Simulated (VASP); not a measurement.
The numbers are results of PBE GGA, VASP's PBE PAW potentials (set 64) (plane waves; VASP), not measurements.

The input files of a VASP run:

**POSCAR**
```
Al(210) slab
1
    4.9427846699    -0.0000000000    -0.0000000000
    3.2951894478     3.6841337099     0.0000000000
    0.0000000000     0.0000000000    23.9715316341
Al
10
Direct
  0.6500000000   0.6500000000   0.3305940000
  0.9500000000   0.9500000000   0.3682400000
  0.2500000000   0.2500000000   0.4058860000
  0.5500000000   0.5500000000   0.4435310000
  0.8500000000   0.8500000000   0.4811770000
  0.1500000000   0.1500000000   0.5188230000
  0.4500000000   0.4500000000   0.5564690000
  0.7500000000   0.7500000000   0.5941140000
  0.0500000000   0.0500000000   0.6317600000
  0.3500000000   0.3500000000   0.6694060000
```

### KPOINTS
```
Automatic mesh
0
Gamma
8 8 1
0 0 0
```

**INCAR**
```
# general
SYSTEM = Al(210) slab
PREC   = Normal
ENCUT  = 400   # plane-wave cut-off (eV)
LREAL  = .False.   # projection in real space or not
LASPH  = .True.

# electronic loop
EDIFF  = 1E-5   # SCF stop (eV)
NELM   = 100
NELMIN = 4
ALGO   = Normal

# smearing
ISMEAR = 1   # Methfessel-Paxton
SIGMA  = 0.1   # width (eV)

# functional
GGA    = PE

# ions
IBRION = 2   # conjugate gradients
NSW    = 50
ISIF   = 2
EDIFFG = -0.03   # ionic stop

# output
LWAVE  = .True.
LCHARG = .False.

# other
LDIPOL = .True.
IDIPOL = 3
DIPOL  = 0.5 0.5 0.5
```

POTCAR, in this order: Al (PBE.64 set). Program: vasp_std.

Output

**OSZICAR**
```
...
DAV:   4    -0.350298289428E+02    0.34989E-05   -0.50213E-05  1148   0.378E-02
   2 F= -.35029829E+02 E0= -.35030262E+02  d E =-.202980E-01
       N       E                     dE             d eps       ncg     rms          rms(c)
DAV:   1    -0.350716179583E+02   -0.41786E-01   -0.97086E-01   902   0.543E+00    0.290E-01
DAV:   2    -0.350720800845E+02   -0.46213E-03   -0.44577E-02  1215   0.120E+00    0.145E-01
DAV:   3    -0.350719846704E+02    0.95414E-04   -0.40491E-03  1305   0.355E-01    0.111E-01
DAV:   4    -0.350719492782E+02    0.35392E-04   -0.34830E-04  1452   0.958E-02    0.924E-02
DAV:   5    -0.350719441225E+02    0.51557E-05   -0.10564E-04  1134   0.473E-02    0.225E-02
DAV:   6    -0.350719427850E+02    0.13375E-05   -0.59376E-05   858   0.322E-02
   3 F= -.35071943E+02 E0= -.35073022E+02  d E =-.624118E-01
       N       E                     dE             d eps       ncg     rms          rms(c)
DAV:   1    -0.350586384229E+02    0.13306E-01   -0.38013E+00   912   0.108E+01    0.574E-01
DAV:   2    -0.350623371107E+02   -0.36987E-02   -0.15948E-01  1244   0.229E+00    0.269E-01
DAV:   3    -0.350621174594E+02    0.21965E-03   -0.13001E-02  1292   0.637E-01    0.220E-01
DAV:   4    -0.350619864997E+02    0.13096E-03   -0.10111E-03  1439   0.165E-01    0.174E-01
DAV:   5    -0.350619452782E+02    0.41221E-04   -0.39841E-04  1147   0.885E-02    0.312E-02
DAV:   6    -0.350619482193E+02   -0.29411E-05   -0.12222E-04  1058   0.468E-02    0.179E-02
DAV:   7    -0.350619493602E+02   -0.11408E-05   -0.10958E-05   626   0.209E-02
   4 F= -.35061949E+02 E0= -.35062532E+02  d E =-.524184E-01
       N       E                     dE             d eps       ncg     rms          rms(c)
DAV:   1    -0.350825493219E+02   -0.20601E-01   -0.13043E+00   892   0.637E+00    0.334E-01
DAV:   2    -0.350839442101E+02   -0.13949E-02   -0.53300E-02  1260   0.133E+00    0.175E-01
DAV:   3    -0.350838339354E+02    0.11027E-03   -0.41018E-03  1242   0.356E-01    0.125E-01
DAV:   4    -0.350837707687E+02    0.63167E-04   -0.40450E-04  1399   0.103E-01    0.904E-02
DAV:   5    -0.350837570278E+02    0.13741E-04   -0.13715E-04  1169   0.529E-02    0.193E-02
DAV:   6    -0.350837555722E+02    0.14556E-05   -0.29358E-05   867   0.252E-02
   5 F= -.35083756E+02 E0= -.35085024E+02  d E =-.742246E-01
       N       E                     dE             d eps       ncg     rms          rms(c)
DAV:   1    -0.350916284887E+02   -0.78715E-02   -0.13087E-01   897   0.201E+00    0.983E-02
DAV:   2    -0.350917641188E+02   -0.13563E-03   -0.50585E-03  1263   0.406E-01    0.490E-02
DAV:   3    -0.350917368718E+02    0.27247E-04   -0.30507E-04  1446   0.962E-02    0.368E-02
DAV:   4    -0.350917316765E+02    0.51954E-05   -0.26368E-05   878   0.281E-02
   6 F= -.35091732E+02 E0= -.35092999E+02  d E =-.797610E-02
       N       E                     dE             d eps       ncg     rms          rms(c)
DAV:   1    -0.350961584921E+02   -0.44216E-02   -0.33353E-01   897   0.321E+00    0.157E-01
DAV:   2    -0.350965654023E+02   -0.40691E-03   -0.12688E-02  1247   0.645E-01    0.777E-02
DAV:   3    -0.350965076978E+02    0.57704E-04   -0.79518E-04  1485   0.155E-01    0.595E-02
DAV:   4    -0.350964955069E+02    0.12191E-04   -0.69929E-05  1098   0.439E-02    0.347E-02
DAV:   5    -0.350964911091E+02    0.43978E-05   -0.39058E-05   932   0.312E-02
   7 F= -.35096491E+02 E0= -.35097595E+02  d E =-.127355E-01
       N       E                     dE             d eps       ncg     rms          rms(c)
DAV:   1    -0.351012693712E+02   -0.47739E-02   -0.10889E-01   892   0.198E+00    0.890E-02
DAV:   2    -0.351014291544E+02   -0.15978E-03   -0.26405E-03  1306   0.317E-01    0.453E-02
DAV:   3    -0.351014208650E+02    0.82894E-05   -0.15244E-04  1379   0.707E-02    0.316E-02
DAV:   4    -0.351014170220E+02    0.38430E-05   -0.16121E-05   655   0.225E-02
   8 F= -.35101417E+02 E0= -.35102585E+02  d E =-.492591E-02
       N       E                     dE             d eps       ncg     rms          rms(c)
DAV:   1    -0.351048684707E+02   -0.34476E-02   -0.51860E-01   902   0.433E+00    0.190E-01
DAV:   2    -0.351056483122E+02   -0.77984E-03   -0.12428E-02  1296   0.688E-01    0.987E-02
DAV:   3    -0.351056125978E+02    0.35714E-04   -0.70403E-04  1432   0.152E-01    0.702E-02
DAV:   4    -0.351055956311E+02    0.16967E-04   -0.83849E-05  1121   0.464E-02    0.235E-02
DAV:   5    -0.351055982129E+02   -0.25819E-05   -0.14436E-05   591   0.223E-02
   9 F= -.35105598E+02 E0= -.35106755E+02  d E =-.910710E-02
       N       E                     dE             d eps       ncg     rms          rms(c)
DAV:   1    -0.351098224451E+02   -0.42268E-02   -0.16356E-01   882   0.253E+00    0.110E-01
DAV:   2    -0.351099723106E+02   -0.14987E-03   -0.36047E-03  1268   0.391E-01    0.553E-02
DAV:   3    -0.351099605891E+02    0.11722E-04   -0.24552E-04  1466   0.882E-02    0.390E-02
DAV:   4    -0.351099570448E+02    0.35443E-05   -0.19691E-05   771   0.269E-02
  10 F= -.35109957E+02 E0= -.35111068E+02  d E =-.435883E-02
       N       E                     dE             d eps       ncg     rms          rms(c)
DAV:   1    -0.351116048834E+02   -0.16443E-02   -0.25020E-01   882   0.313E+00    0.136E-01
DAV:   2    -0.351118410934E+02   -0.23621E-03   -0.54286E-03  1260   0.481E-01    0.683E-02
DAV:   3    -0.351118240822E+02    0.17011E-04   -0.37536E-04  1450   0.109E-01    0.479E-02
DAV:   4    -0.351118191030E+02    0.49791E-05   -0.32474E-05   955   0.337E-02
  11 F= -.35111819E+02 E0= -.35112937E+02  d E =-.622089E-02
       N       E                     dE             d eps       ncg     rms          rms(c)
DAV:   1    -0.351162956750E+02   -0.44716E-02   -0.19584E-01   882   0.281E+00    0.115E-01
DAV:   2    -0.351165670942E+02   -0.27142E-03   -0.36185E-03  1407   0.398E-01    0.617E-02
DAV:   3    -0.351165574199E+02    0.96743E-05   -0.14552E-04  1318   0.665E-02    0.405E-02
DAV:   4    -0.351165536631E+02    0.37568E-05   -0.28107E-05   873   0.304E-02
  12 F= -.35116554E+02 E0= -.35117681E+02  d E =-.473456E-02
       N       E                     dE             d eps       ncg     rms          rms(c)
DAV:   1    -0.351188469316E+02   -0.22895E-02   -0.62476E-01   882   0.501E+00    0.204E-01
DAV:   2    -0.351197189710E+02   -0.87204E-03   -0.11456E-02  1415   0.708E-01    0.109E-01
DAV:   3    -0.351196909499E+02    0.28021E-04   -0.44110E-04  1400   0.115E-01    0.726E-02
DAV:   4    -0.351196786932E+02    0.12257E-04   -0.96485E-05  1173   0.532E-02    0.147E-02
DAV:   5    -0.351196777415E+02    0.95168E-06   -0.15080E-05   682   0.228E-02
  13 F= -.35119678E+02 E0= -.35120699E+02  d E =-.785864E-02
       N       E                     dE             d eps       ncg     rms          rms(c)
DAV:   1    -0.351208079311E+02   -0.11292E-02   -0.16003E-01   882   0.232E+00    0.111E-01
DAV:   2    -0.351210491815E+02   -0.24125E-03   -0.47939E-03  1300   0.418E-01    0.566E-02
DAV:   3    -0.351210419685E+02    0.72130E-05   -0.27864E-04  1371   0.941E-02    0.438E-02
DAV:   4    -0.351210374745E+02    0.44940E-05   -0.21772E-05   810   0.276E-02
  14 F= -.35121037E+02 E0= -.35121994E+02  d E =-.135973E-02
       N       E                     dE             d eps       ncg     rms          rms(c)
DAV:   1    -0.351210702531E+02   -0.28285E-04   -0.26138E-03   892   0.297E-01    0.126E-02
DAV:   2    -0.351210734303E+02   -0.31773E-05   -0.85466E-05  1171   0.558E-02    0.716E-03
DAV:   3    -0.351210729313E+02    0.49904E-06   -0.37426E-06   496   0.138E-02    0.503E-03
DAV:   4    -0.351210728120E+02    0.11925E-06   -0.26752E-06   471   0.102E-02
  15 F= -.35121073E+02 E0= -.35122039E+02  d E =-.139507E-02
```

**OUTCAR**
```
------------------------ aborting loop because EDIFF is reached ----------------------------------------
  FORCE on cell =-STRESS in cart. coord.  units (eV):
  Direction    XX          YY          ZZ          XY          YZ          ZX
  --------------------------------------------------------------------------------------
  Total       -2.1753743     -3.6237797     -0.2523991      0.8096840     -0.0235078     -0.0525651
  in kB       -7.9843896    -13.3005472     -0.9263936      2.9718254     -0.0862820     -0.1929325
  external PRESSURE =      -7.4037768 kB  Pullay stress =       0.0000000 kB
  volume of cell :      436.52
      direct lattice vectors                 reciprocal lattice vectors
     4.942784670  0.000000000  0.000000000     0.202315105 -0.180956136  0.000000000
     3.295189448  3.684133710  0.000000000     0.000000000  0.271434231  0.000000000
     0.000000000  0.000000000 23.971531634     0.000000000  0.000000000  0.041716150
 POSITION                                       TOTAL-FORCE (eV/Angst)
 -----------------------------------------------------------------------------------
      5.17611      2.31483      8.00681         0.000600      0.000268      0.015026
      7.65988      3.42560      8.68096        -0.004961     -0.002219      0.016984
      1.94405      0.86940      9.71752         0.004081      0.001825     -0.003410
      4.42237      1.97774     10.61936         0.022332      0.009987      0.005864
      6.98417      3.12342     11.51996        -0.002525     -0.001129     -0.008444
      1.25380      0.56072     12.45157         0.002525      0.001129      0.008444
      3.81560      1.70639     13.35217        -0.022332     -0.009987     -0.005864
      6.29393      2.81473     14.25401        -0.004081     -0.001825      0.003410
      0.57810      0.25853     15.29057         0.004961      0.002219     -0.016984
      3.06186      1.36931     15.96472        -0.000600     -0.000268     -0.015026
 -----------------------------------------------------------------------------------
    total drift:                               -0.000000     -0.000000      0.000000
  FREE ENERGIE OF THE ION-ELECTRON SYSTEM (eV)
  ---------------------------------------------------
  free  energy   TOTEN  =       -35.1210728120 eV

  energy  without entropy=      -35.1239725486  energy(sigma->0) =      -35.12203939

 reached required accuracy - stopping structural energy minimisation
```
(Selected blocks of OUTCAR.)

### CONTCAR
```
Al(210) slab
   1.00000000000000
     4.9427846699000000    0.0000000000000000    0.0000000000000000
     3.2951894477999999    3.6841337099000002    0.0000000000000000
     0.0000000000000000    0.0000000000000000   23.9715316340999998
  Al
    10
Direct
     0.6283235595015799    0.6283235595015799    0.3340133141263206
     0.9298253229964523    0.9298253229964524    0.3621363409325908
     0.2359861518929893    0.2359861518929893    0.4053775553107228
     0.5368274717343654    0.5368274717343654    0.4429987186807182
     0.8478017980073198    0.8478017980073198    0.4805683731048657
     0.1521982019926803    0.1521982019926803    0.5194316268951343
     0.4631725282656345    0.4631725282656345    0.5570012813192817
     0.7640138481070105    0.7640138481070105    0.5946224446892772
     0.0701746770035475    0.0701746770035474    0.6378636590674094
     0.3716764404984200    0.3716764404984200    0.6659866858736795
```

The cell is a thin slab with vacuum, built from Al (fcc): (210) face.
